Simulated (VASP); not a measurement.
# HoN (Fm-3m) in VASP: notebook

The runs below take HoN through single point, with r2SCAN+U.

Program: VASP 6.6.1. These are calculated values, not measurements. Logs are shortened: lines on timing, memory, paths and dates and some standing lists are left out, and cuts for length are marked.

## (1) Starting point

It takes space group Fm-3m (No. 225, cubic). The conventional cell has a = 4.870 Å, b = 4.870 Å, c = 4.870 Å, α = 90.00°, β = 90.00°, γ = 90.00°. Ho (site symmetry m-3m) is surrounded by 6 N at 2.44 Å. N (site symmetry m-3m) has 6 Ho at 2.44 Å as nearest neighbours.

The cell comes from a database or a generator and needn't be the stable form of this composition.

## (2) Single point, r2SCAN+U, collinear spin, typed start

POSCAR reads:

```
HoN
1.0
    0.0000000000      2.4350020900      2.4350020900
    2.4350020900      0.0000000000      2.4350020900
    2.4350020900      2.4350020900      0.0000000000
Ho N
1 1
Direct
    0.5000000000      0.5000000000      0.5000000000
    0.0000000000      0.0000000000      0.0000000000
```

INCAR.step1 reads:

```
SYSTEM = HoN
  ALGO = Normal
  EDIFF = 1E-4
  ENCUT = 520
  GGA = PE
  ISMEAR = 0
  ISPIN = 2
  LASPH = .True.
  LCHARG = .False.
  LDAU = .True.
  LDAUJ = 0 0
  LDAUL = 3 -1
  LDAUTYPE = 2
  LDAUU = 1 0
  LMAXMIX = 6
  LREAL = .False.
  LWAVE = .True.
  MAGMOM = 4 0
  NBANDS = 24
  NELM = 150
  PREC = Accurate
  SIGMA = 0.05
```

INCAR.step2 reads:

```
SYSTEM = HoN
  ALGO = Normal
  EDIFF = 1E-6
  ENCUT = 520
  ISIF = 2
  ISMEAR = 0
  ISPIN = 2
  ISTART = 1
  LASPH = .True.
  LCHARG = .True.
  LDAU = .True.
  LDAUJ = 0 0
  LDAUL = 3 -1
  LDAUPRINT = 1
  LDAUTYPE = 2
  LDAUU = 1 0
  LELF = .True.
  LMAXMIX = 6
  LMIXTAU = .True.
  LORBIT = 11
  LREAL = .False.
  LVHAR = .True.
  LWAVE = .False.
  MAGMOM = 4 0
  METAGGA = R2SCAN
  NBANDS = 24
  NELM = 150
  PREC = Accurate
  SIGMA = 0.05
```

KPOINTS reads:

```
k-points
0
Gamma
  7 7 7
  0 0 0
```

Potentials or basis: VASP PAW PBE potentials, release 64 (Ho, N).

On the command line:

```console
$ cat potpaw_PBE.64/Ho/POTCAR potpaw_PBE.64/N/POTCAR > POTCAR
$ cp INCAR.step1 INCAR
$ mpirun -np 1 vasp_std > vasp.out
$ cp INCAR.step2 INCAR
$ mpirun -np 1 vasp_std > vasp.out
```

OUTCAR:

```text
SYSTEM = HoN
   EDIFF = 1E-6
   ENCUT = 520
   ISIF = 2
   ISMEAR = 0
   ISPIN = 2
   ISTART = 1
   LASPH = .True.
   LORBIT = 11
   LREAL = .False.
   METAGGA = R2SCAN
   NELM = 150
   PREC = Accurate

 ion  position               nearest neighbor table
   1  0.500  0.500  0.500-   2 2.44   2 2.44   2 2.44   2 2.44   2 2.44   2 2.44
   2  0.000  0.000  0.000-   1 2.44   1 2.44   1 2.44   1 2.44   1 2.44   1 2.44

  LATTYP: Found a face centered cubic cell.
 ALAT       =     4.8700041800

  Lattice vectors:

 A1 = (   0.0000000000,   2.4350020900,   2.4350020900)
 A2 = (   2.4350020900,   0.0000000000,   2.4350020900)
 A3 = (   2.4350020900,   2.4350020900,   0.0000000000)

Analysis of symmetry for initial positions (statically):
=====================================================================
 Subroutine PRICEL returns:
 Original cell was already a primitive cell.

 Routine SETGRP: Setting up the symmetry group for a
 face centered cubic supercell.

 Subroutine GETGRP returns: Found 48 space group operations
 (whereof 48 operations were pure point group operations)
 out of a pool of 48 trial point group operations.

The static configuration has the point symmetry O_h .

Analysis of symmetry for dynamics (positions and initial velocities):
=====================================================================
 Subroutine PRICEL returns:
 Original cell was already a primitive cell.

 Routine SETGRP: Setting up the symmetry group for a
 face centered cubic supercell.

 Subroutine GETGRP returns: Found 48 space group operations
 (whereof 48 operations were pure point group operations)
 out of a pool of 48 trial point group operations.

The dynamic configuration has the point symmetry O_h .

Analysis of structural, dynamic, and magnetic symmetry:
=====================================================================
 Subroutine PRICEL returns:
 Original cell was already a primitive cell.

[... 181 lines left out ...]
  o =  0.9934  v =  0.0000 -0.0000 -0.0000 -0.0000  0.0216  0.9996  0.0167  0.0000  0.0000  0.0000  0.0000  0.0000  0.0000  0.0000      0.0000  0.0000  0.0000  0.0000  0.0000  0.0000  0.0000  0.0000  0.0000  0.0000  0.0000  0.0000  0.0000  0.0000
  o =  0.9948  v =  0.0000  0.0000 -0.0000 -0.1227  0.6077 -0.0000 -0.7846  0.0000  0.0000  0.0000  0.0000  0.0000  0.0000  0.0000      0.0000  0.0000  0.0000  0.0000  0.0000  0.0000  0.0000  0.0000  0.0000  0.0000  0.0000  0.0000  0.0000  0.0000
  o =  0.9948  v =  0.0000 -0.0000 -0.0000 -0.9924 -0.0751 -0.0000  0.0970  0.0000  0.0000  0.0000  0.0000  0.0000  0.0000  0.0000      0.0000  0.0000  0.0000  0.0000  0.0000  0.0000  0.0000  0.0000  0.0000  0.0000  0.0000  0.0000  0.0000  0.0000
  o =  0.9948  v = -0.7906 -0.0000 -0.6124  0.0000  0.0000 -0.0000  0.0000  0.0000  0.0000  0.0000  0.0000  0.0000  0.0000  0.0000      0.0000  0.0000  0.0000  0.0000  0.0000  0.0000  0.0000  0.0000  0.0000  0.0000  0.0000  0.0000  0.0000  0.0000

 number of electron      26.0000004 magnetization       3.9993308

 Free energy of the ion-electron system (eV)
  ---------------------------------------------------
  ext. energy  EPLUGINS =         0.00000000
  ---------------------------------------------------
  free energy    TOTEN  =       -49.32811116 eV

  energy without entropy =      -49.32199373  energy(sigma->0) =      -49.32505244

 E-fermi :   3.6093     XC(G=0): -12.6681

 val. band max:        3.6017858397   @ k =   0.4286   0.1429   0.0000
 cond. band min:       3.6157277709   @ k =  -0.4286   0.4286   0.1429
 fundamental gap:      0.0139419312
 Fermi energy:         3.6093361389

 spin component 1

 k-point     1 :       0.0000    0.0000    0.0000
  band No.  band energies     occupation
      1     -45.6718      1.00000
      2     -19.4564      1.00000
      3     -19.4562      1.00000
      4     -19.4562      1.00000
      5     -10.8486      1.00000
      6      -0.5499      1.00000
[... 529 lines left out ...]
     23      18.4627      0.00000
     24      21.2162      0.00000
 Fermi energy:         3.6093361389

 spin component 2

 k-point     1 :       0.0000    0.0000    0.0000
  band No.  band energies     occupation
      1     -43.5615      1.00000
      2     -17.9906      1.00000
      3     -17.9904      1.00000
      4     -17.9904      1.00000
      5     -10.5966      1.00000
      6       1.8988      1.00000
[... 529 lines left out ...]
     23      19.1013      0.00000
     24      21.8594      0.00000

------------------------ aborting loop because EDIFF is reached ----------------------------------------

  FORCE on cell =-STRESS in cart. coord.  units (eV):
  Direction    XX          YY          ZZ          XY          YZ          ZX
  --------------------------------------------------------------------------------------
  -------------------------------------------------------------------------------------
  Total       -0.1189372     -0.1189372     -0.1189372      0.0000000      0.0000000      0.0000000
  in kB       -6.5993353     -6.5993353     -6.5993353      0.0000000      0.0000000      0.0000000
  external PRESSURE =      -6.5993353 kB  Pullay stress =       0.0000000 kB

 VOLUME and BASIS-vectors are now :
 -----------------------------------------------------------------------------
  energy-cutoff  :      520.00
  volume of cell :       28.88
      direct lattice vectors                 reciprocal lattice vectors
     0.000000000  2.435002090  2.435002090    -0.205338633  0.205338633  0.205338633
     2.435002090  0.000000000  2.435002090     0.205338633 -0.205338633  0.205338633
     2.435002090  2.435002090  0.000000000     0.205338633  0.205338633 -0.205338633

 POSITION                                       TOTAL-FORCE (eV/Angst)
 -----------------------------------------------------------------------------------
      2.43500      2.43500      2.43500        -0.000000      0.000000      0.000000
      0.00000      0.00000      0.00000         0.000000     -0.000000     -0.000000
 -----------------------------------------------------------------------------------
    total drift:                                0.000000      0.000000      0.000000

  FREE ENERGIE OF THE ION-ELECTRON SYSTEM (eV)
  ---------------------------------------------------
  free  energy   TOTEN  =       -49.3281111560 eV

  energy  without entropy=      -49.3219937319  energy(sigma->0) =      -49.32505244

 total charge

# of ion       s       p       d       f       tot
--------------------------------------------------
    1        2.070   5.791   0.520  10.088  18.469
    2        1.254   2.430   0.000   0.000   3.684
--------------------------------------------------
tot          3.324   8.221   0.520  10.088  22.153

 magnetization (x)

# of ion       s       p       d       f       tot
--------------------------------------------------
    1        0.001  -0.038   0.026   3.810   3.799
    2        0.001   0.076   0.000   0.000   0.077
--------------------------------------------------
tot          0.002   0.038   0.026   3.810   3.875
```

OUTCAR.step1:

```text
SYSTEM = HoN
   EDIFF = 1E-4
   ENCUT = 520
   GGA = PE
   ISMEAR = 0
   ISPIN = 2
[... 1320 lines left out ...]
      2.43500      2.43500      2.43500         0.000000      0.000000      0.000000
      0.00000      0.00000      0.00000        -0.000000     -0.000000     -0.000000
 -----------------------------------------------------------------------------------
    total drift:                                0.000000      0.000000      0.000000

  FREE ENERGIE OF THE ION-ELECTRON SYSTEM (eV)
  ---------------------------------------------------
  free  energy   TOTEN  =       -17.3602815266 eV

  energy  without entropy=      -17.3540546358  energy(sigma->0) =      -17.35716808
```

OSZICAR.step1:

```text
N       E                     dE             d eps       ncg     rms          rms(c)
DAV:   1     0.126789964862E+03    0.12679E+03   -0.91125E+03  2728   0.564E+03
DAV:   2    -0.296233515877E+01   -0.12975E+03   -0.11667E+03  2584   0.506E+02
DAV:   3    -0.175003161990E+02   -0.14538E+02   -0.14200E+02  2616   0.101E+02
[... 13 lines left out ...]
DAV: 122    -0.173603329063E+02   -0.70438E-03   -0.40921E-04  2288   0.610E-01    0.242E+00
DAV: 123    -0.173605416614E+02   -0.20876E-03   -0.11217E-04  1096   0.511E-01    0.243E+00
DAV: 124    -0.173588918629E+02    0.16498E-02   -0.13675E-03  2632   0.199E+00    0.237E+00
DAV: 125    -0.173603350061E+02   -0.14431E-02   -0.69282E-04  2328   0.136E+00    0.203E+00
DAV: 126    -0.173602815266E+02    0.53480E-04   -0.50771E-05   984   0.239E-01
   1 F= -.17360282E+02 E0= -.17357168E+02  d E =-.622689E-02  mag=     3.9781
```

Run time: 5.9 min. Hardware: 1 thread of Intel Xeon 6975P-C (Granite Rapids), shared host; peak memory 0.19 GiB.

What came out:

```yaml
Free_energy: -49.3281 eV
Pressure: -0.7 GPa
Band_gap_on_the_k_mesh: none (metal or under the smearing width)
Net_moment: 4.00 μB per cell
Site_moments: Ho +3.80; N +0.08 μB
Valence_electrons_inside_the_program's_atomic_spheres: Ho 18.47; N 3.68
```

Levels at points of the mesh, in eV from the Fermi level:
Spin up:
```
           k point  band 11  band 12  band 13  band 14  band 15  band 16  band 17  band 18  band 19  band 20
(0.00, 0.00, 0.00)    -3.71    -3.10    -0.06    -0.06    -0.06     3.33     3.33     3.33     4.03     5.60
```
Spin down:
```tsv
k point	band 8	band 9	band 10	band 11	band 12	band 13
(0.00, 0.00, 0.00)	-1.51	-1.51	1.18	1.18	1.18	3.20
```

Eigenvalues of the final occupation matrices:
| site | spin | trace | eigenvalues |
| --- | --- | --- | --- |
| site 1 f | 1 | 6.95 | 0.99 0.99 0.99 0.99 0.99 0.99 0.99 |
| site 1 f | 2 | 3.14 | 0.01 0.01 0.01 0.71 0.71 0.71 0.98 |

Caveat: the magnetic or orbital state may not be the lowest; the PAW data sets were made with another functional, which shifts forces and pressure a little; spin-orbit coupling is left out, which moves the levels of the heavy elements.

## (3) Single point, r2SCAN+U, collinear spin, twin_end start

POSCAR is that of step 2.

INCAR.step1 reads:

```
SYSTEM = HoN
PREC = Accurate
ENCUT = 520
ISMEAR = 0
SIGMA = 0.05
LREAL = .FALSE.
LASPH = .TRUE.
NELM = 150
ISPIN = 2
MAGMOM = 4.36 -0.04
LMAXMIX = 6
LDAU = .TRUE.
LDAUTYPE = 2
LDAUL = 3 -1
LDAUU = 1 0
LDAUJ = 0 0
NBANDS = 24
GGA = PE
ALGO = Normal
EDIFF = 1E-4
LWAVE = .TRUE.
LCHARG = .FALSE.
```

INCAR.step2 reads:

```
SYSTEM = HoN
PREC = Accurate
ENCUT = 520
EDIFF = 1E-6
ISMEAR = 0
SIGMA = 0.05
LREAL = .FALSE.
LASPH = .TRUE.
NELM = 150
ALGO = Normal
ISIF = 2
LWAVE = .FALSE.
LCHARG = .FALSE.
ISPIN = 2
MAGMOM = 4.36 -0.04
LORBIT = 11
LMAXMIX = 6
LDAU = .TRUE.
LDAUTYPE = 2
LDAUL = 3 -1
LDAUU = 1 0
LDAUJ = 0 0
LDAUPRINT = 1
METAGGA = R2SCAN
LMIXTAU = .TRUE.
NBANDS = 24
ISTART = 1
```

KPOINTS reads:

```
regular mesh
0
G
  7 7 7
  0 0 0
```

Potentials or basis: VASP PAW PBE potentials, release 64 (Ho, N).

On the command line:

```console
$ cat potpaw_PBE.64/Ho/POTCAR potpaw_PBE.64/N/POTCAR > POTCAR
$ cp INCAR.step1 INCAR
$ mpirun -np 1 vasp_std > vasp.out
$ cp INCAR.step2 INCAR
$ mpirun -np 1 vasp_std > vasp.out
```

OUTCAR:

```text
SYSTEM = HoN
   PREC = Accurate
   ENCUT = 520
   EDIFF = 1E-6
   ISMEAR = 0
   LREAL = .FALSE.
   LASPH = .TRUE.
   NELM = 150
   ISIF = 2
   ISPIN = 2
   LORBIT = 11
   METAGGA = R2SCAN
   ISTART = 1

 ion  position               nearest neighbor table
   1  0.500  0.500  0.500-   2 2.44   2 2.44   2 2.44   2 2.44   2 2.44   2 2.44
   2  0.000  0.000  0.000-   1 2.44   1 2.44   1 2.44   1 2.44   1 2.44   1 2.44

  LATTYP: Found a face centered cubic cell.
 ALAT       =     4.8700041800
[... 1337 lines left out ...]
  external PRESSURE =      -6.8379199 kB  Pullay stress =       0.0000000 kB

 VOLUME and BASIS-vectors are now :
 -----------------------------------------------------------------------------
  energy-cutoff  :      520.00
  volume of cell :       28.88
      direct lattice vectors                 reciprocal lattice vectors
     0.000000000  2.435002090  2.435002090    -0.205338633  0.205338633  0.205338633
     2.435002090  0.000000000  2.435002090     0.205338633 -0.205338633  0.205338633
     2.435002090  2.435002090  0.000000000     0.205338633  0.205338633 -0.205338633

 POSITION                                       TOTAL-FORCE (eV/Angst)
 -----------------------------------------------------------------------------------
      2.43500      2.43500      2.43500        -0.000000      0.000000      0.000000
      0.00000      0.00000      0.00000         0.000000     -0.000000     -0.000000
 -----------------------------------------------------------------------------------
    total drift:                                0.000000      0.000000      0.000000

  FREE ENERGIE OF THE ION-ELECTRON SYSTEM (eV)
  ---------------------------------------------------
  free  energy   TOTEN  =       -49.3281107622 eV

  energy  without entropy=      -49.3219936909  energy(sigma->0) =      -49.32505223

 total charge

# of ion       s       p       d       f       tot
--------------------------------------------------
    1        2.070   5.791   0.520  10.088  18.469
    2        1.254   2.430   0.000   0.000   3.684
--------------------------------------------------
tot          3.324   8.221   0.520  10.088  22.153

 magnetization (x)

# of ion       s       p       d       f       tot
--------------------------------------------------
    1        0.001  -0.038   0.026   3.810   3.799
    2        0.001   0.076   0.000   0.000   0.077
--------------------------------------------------
tot          0.002   0.038   0.026   3.810   3.875
```

Wall time 3.5 min (1 thread of Intel Xeon 6975P-C (Granite Rapids), shared host); peak memory 0.2 GiB.

What came out:

- Free energy: -49.3281 eV
- Pressure: -0.7 GPa
- Band gap on the k mesh: none (metal or under the smearing width)
- Net moment: 4.00 μB per cell
- Site moments: Ho +3.80; N +0.08 μB
- Valence electrons inside the program's atomic spheres: Ho 18.47; N 3.68

Levels at points of the mesh, in eV from the Fermi level:
Spin up:
```tsv
k point	band 13	band 14	band 15	band 16	band 17	band 18
(0.00, 0.00, 0.00)	-0.06	-0.06	-0.06	3.33	3.33	3.33
```
Spin down:
| k point | band 6 | band 7 | band 8 | band 9 | band 10 | band 11 | band 12 | band 13 | band 14 | band 15 |
| --- | --- | --- | --- | --- | --- | --- | --- | --- | --- | --- |
| (0.00, 0.00, 0.00) | -1.71 | -1.51 | -1.51 | -1.51 | 1.18 | 1.18 | 1.18 | 3.20 | 3.20 | 3.20 |

Eigenvalues of the final occupation matrices:
| site | spin | trace | eigenvalues |
| --- | --- | --- | --- |
| site 1 f | 1 | 6.95 | 0.99 0.99 0.99 0.99 0.99 0.99 0.99 |
| site 1 f | 2 | 3.14 | 0.01 0.01 0.01 0.71 0.71 0.71 0.98 |

Caveat: the magnetic or orbital state may not be the lowest; the PAW data sets were made with another functional, which shifts forces and pressure a little; spin-orbit coupling is left out, which moves the levels of the heavy elements. The state reached can hang on the start; a lower one may exist.

## (4) Single point, r2SCAN+U, collinear spin, twin_end start

POSCAR is that of step 3.

INCAR.step1 reads:

```
SYSTEM = HoN
ALGO     = Normal         ! electronic algorithm
EDIFF    = 1E-4           ! SCF threshold, eV
ENCUT    = 520            ! plane-wave cutoff, eV
GGA      = PE             ! functional
ISMEAR   = 0              ! smearing method
ISPIN    = 2              ! spin polarisation
LASPH    = .TRUE.         ! aspherical terms in the spheres
LCHARG   = .FALSE.        ! write CHGCAR
LDAU     = .TRUE.         ! DFT+U
LDAUJ    = 0 0          
LDAUL    = 3 -1           ! shell
LDAUTYPE = 2            
LDAUU    = 1 0            ! U, eV
LMAXMIX  = 6              ! l up to which the mixer works
LREAL    = .FALSE.        ! projectors in reciprocal space
LWAVE    = .TRUE.         ! write WAVECAR
MAGMOM   = 4.36 -0.04     ! initial moments
NBANDS   = 24             ! bands
NELM     = 150            ! most SCF steps
PREC     = Accurate       ! precision mode
SIGMA    = 0.05           ! smearing width, eV
```

INCAR.step2 reads:

```
SYSTEM = HoN
ALGO     = Normal         ! electronic algorithm
EDIFF    = 1E-6           ! SCF threshold, eV
ENCUT    = 520            ! plane-wave cutoff, eV
ISIF     = 2              ! what is computed and relaxed
ISMEAR   = 0              ! smearing method
ISPIN    = 2              ! spin polarisation
ISTART   = 1            
LASPH    = .TRUE.         ! aspherical terms in the spheres
LCHARG   = .FALSE.        ! write CHGCAR
LDAU     = .TRUE.         ! DFT+U
LDAUJ    = 0 0          
LDAUL    = 3 -1           ! shell
LDAUPRINT= 1            
LDAUTYPE = 2            
LDAUU    = 1 0            ! U, eV
LMAXMIX  = 6              ! l up to which the mixer works
LMIXTAU  = .TRUE.       
LORBIT   = 11             ! projections on sites
LREAL    = .FALSE.        ! projectors in reciprocal space
LWAVE    = .FALSE.        ! write WAVECAR
MAGMOM   = 4.36 -0.04     ! initial moments
METAGGA  = R2SCAN         ! meta-GGA
NBANDS   = 24             ! bands
NELM     = 150            ! most SCF steps
PREC     = Accurate       ! precision mode
SIGMA    = 0.05           ! smearing width, eV
```

KPOINTS reads:

```
k-points
0
G
  7 7 7
  0 0 0
```

On the command line:

```console
$ cat potpaw_PBE.64/Ho/POTCAR potpaw_PBE.64/N/POTCAR > POTCAR
$ cp INCAR.step1 INCAR
$ mpirun -np 1 vasp_std > vasp.out
$ cp INCAR.step2 INCAR
$ mpirun -np 1 vasp_std > vasp.out
```

It took 3.3 min on 1 thread of Intel Xeon 6975P-C (Granite Rapids), shared host; peak memory 0.19 GiB.

Results (log left out):

```
Free energy                                           : -49.3281 eV
Pressure                                              : -0.7 GPa
Band gap on the k mesh                                : none (metal or under the smearing width)
Net moment                                            : 4.00 μB per cell
Site moments                                          : Ho +3.80; N +0.08 μB
Valence electrons inside the program's atomic spheres : Ho 18.47; N 3.68
```

Levels at points of the mesh, in eV from the Fermi level:
Spin up:
```tsv
k point	band 13	band 14	band 15	band 16	band 17	band 18
(0.00, 0.00, 0.00)	-0.06	-0.06	-0.06	3.33	3.33	3.33
```
Spin down:
```tsv
k point	band 7	band 8	band 9	band 10	band 11	band 12	band 13	band 14
(0.00, 0.00, 0.00)	-1.51	-1.51	-1.51	1.18	1.18	1.18	3.20	3.20
```

Eigenvalues of the final occupation matrices:
```tsv
site	spin	trace	eigenvalues
site 1 f	1	6.95	0.99 0.99 0.99 0.99 0.99 0.99 0.99
site 1 f	2	3.14	0.01 0.01 0.01 0.71 0.71 0.71 0.98
```

Caveat: the magnetic or orbital state may not be the lowest; the PAW data sets were made with another functional, which shifts forces and pressure a little; spin-orbit coupling is left out, which moves the levels of the heavy elements.
